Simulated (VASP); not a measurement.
These are PBE GGA with D4 dispersion, VASP's PBE PAW potentials (set 64) (plane waves; VASP) values and carry that method's errors.

The input files of a VASP run:

KPOINTS:
```
Automatic mesh
0
Gamma
9 9 9
0 0 0
```

**INCAR**
```
SYSTEM=Ba
PREC=Accurate; ENCUT=520; LREAL=.FALSE.
LASPH=.TRUE.
EDIFF=1E-6; NELM=100; ALGO=Normal
LMAXMIX=4
ISMEAR=1; SIGMA=0.1
GGA=PE; IVDW=13
IBRION=2; NSW=60; ISIF=3
EDIFFG=-0.01
LWAVE=.FALSE.; LCHARG=.FALSE.
```

File POSCAR:
```
Ba
1.0
 -2.4808729009   2.4808729009   2.4808729009
  2.4808729009  -2.4808729009   2.4808729009
  2.4808729009   2.4808729009  -2.4808729009
Ba
1
Cartesian
  0.0000000000   0.0000000000   0.0000000000
```

POTCAR, in this order: Ba_sv (PBE.64 set). Program: vasp_std.

The resulting files:

File OSZICAR:
```
       N       E                     dE             d eps       ncg     rms          rms(c)
DAV:   1     0.601305386645E+02    0.60131E+02   -0.43639E+03   630   0.921E+02
DAV:   2     0.463138709909E+00   -0.59667E+02   -0.58853E+02   753   0.152E+02
DAV:   3    -0.185504834670E+01   -0.23182E+01   -0.23034E+01   871   0.356E+01
DAV:   4    -0.190299747822E+01   -0.47949E-01   -0.47926E-01   953   0.439E+00
DAV:   5    -0.190383917842E+01   -0.84170E-03   -0.84165E-03   934   0.349E-01    0.169E+00
DAV:   6    -0.190300966746E+01    0.82951E-03   -0.28105E-03   829   0.641E-01    0.100E+00
DAV:   7    -0.190319244638E+01   -0.18278E-03   -0.68465E-03   714   0.105E+00    0.454E-02
DAV:   8    -0.190339811645E+01   -0.20567E-03   -0.38318E-04  1007   0.130E-01    0.285E-02
DAV:   9    -0.190340409731E+01   -0.59809E-05   -0.91464E-06   871   0.315E-02    0.750E-03
DAV:  10    -0.190340543347E+01   -0.13362E-05   -0.35110E-06   762   0.140E-02    0.249E-03
DAV:  11    -0.190340557140E+01   -0.13793E-06   -0.53696E-07   404   0.913E-03
   1 F= -.20668497E+01 E0= -.20662645E+01  d E =-.206685E+01
```

### OUTCAR
```
------------------------ aborting loop because EDIFF is reached ----------------------------------------
  Edisp (eV):   -0.16344
  FORCE on cell =-STRESS in cart. coord.  units (eV):
  Direction    XX          YY          ZZ          XY          YZ          ZX
  --------------------------------------------------------------------------------------
  Total      -0.00016    -0.00016    -0.00016     0.00000     0.00000    -0.00000
  in kB      -0.00418    -0.00418    -0.00418     0.00000     0.00000    -0.00000
  external pressure =       -0.00 kB  Pullay stress =        0.00 kB
  volume of cell :       61.08
      direct lattice vectors                 reciprocal lattice vectors
    -2.480872901  2.480872901  2.480872901     0.000000000  0.201541965  0.201541965
     2.480872901 -2.480872901  2.480872901     0.201541965  0.000000000  0.201541965
     2.480872901  2.480872901 -2.480872901     0.201541965  0.201541965  0.000000000
 POSITION                                       TOTAL-FORCE (eV/Angst)
 -----------------------------------------------------------------------------------
      0.00000      0.00000      0.00000         0.000000     -0.000000     -0.000000
 -----------------------------------------------------------------------------------
    total drift:                                0.000000      0.000000      0.000000
  FREE ENERGIE OF THE ION-ELECTRON SYSTEM (eV)
  ---------------------------------------------------
  free  energy   TOTEN  =        -2.0668497497 eV

  energy  without entropy=       -2.0650939391  energy(sigma->0) =       -2.06626448

 reached required accuracy - stopping structural energy minimisation
```
(Selected blocks of OUTCAR.)

**OUTCAR**
```
 val. band max:        1.7612618436   @ k =  -0.3333   0.3333   0.3333

 cond. band min:       1.8112645476   @ k =   0.3333   0.2222   0.1111


 Fermi energy:         1.7819739991

 k-point     1 :       0.0000    0.0000    0.0000
  band No.  band energies     occupation
      1     -27.0834      2.00000
      2     -12.0144      2.00000
      3     -12.0144      2.00000
      4     -12.0144      2.00000
      5      -1.0150      2.00000
      6       3.6158     -0.00000
      7       3.6158     -0.00000
      8       3.6158     -0.00000
      9       5.0580      0.00000

 k-point     2 :       0.1111    0.0000    0.0000
  band No.  band energies     occupation
      1     -27.0776      2.00000
      2     -12.0783      2.00000
      3     -12.0339      2.00000
      4     -12.0148      2.00000
      5      -0.7781      2.00000
      6       3.4264     -0.00000
      7       3.4972     -0.00000
      8       3.8594      0.00000
      9       4.7938      0.00000

 k-point     3 :       0.2222    0.0000    0.0000
  band No.  band energies     occupation
      1     -27.0630      2.00000
      2     -12.2343      2.00000
      3     -12.0827      2.00000
      4     -12.0160      2.00000
      5      -0.1592      2.00000
      6       3.0293     -0.00000
      7       3.0473     -0.00000
      8       4.5680      0.00000
      9       4.7566      0.00000

 k-point     4 :       0.3333    0.0000    0.0000
  band No.  band energies     occupation
      1     -27.0462      2.00000
      2     -12.4027      2.00000
      3     -12.1370      2.00000
      4     -12.0173      2.00000
      5       0.5215      2.00000
      6       2.6674     -0.00000
      7       2.7566     -0.00000
      8       5.0009      0.00000
      9       5.2795      0.00000

 k-point     5 :       0.4444    0.0000    0.0000
  band No.  band energies     occupation
      1     -27.0352      2.00000
      2     -12.5079      2.00000
      3     -12.1719      2.00000
...
```

Unless said otherwise, spin-orbit coupling is left out, though it shifts the bands of the heavy elements here.

The solid is Ba in the bcc structure, a metal: the spacing between the printed valence band maximum and conduction band minimum comes from the finite k-mesh and is no band gap. It was relaxed first. The start is the result of an earlier pass.
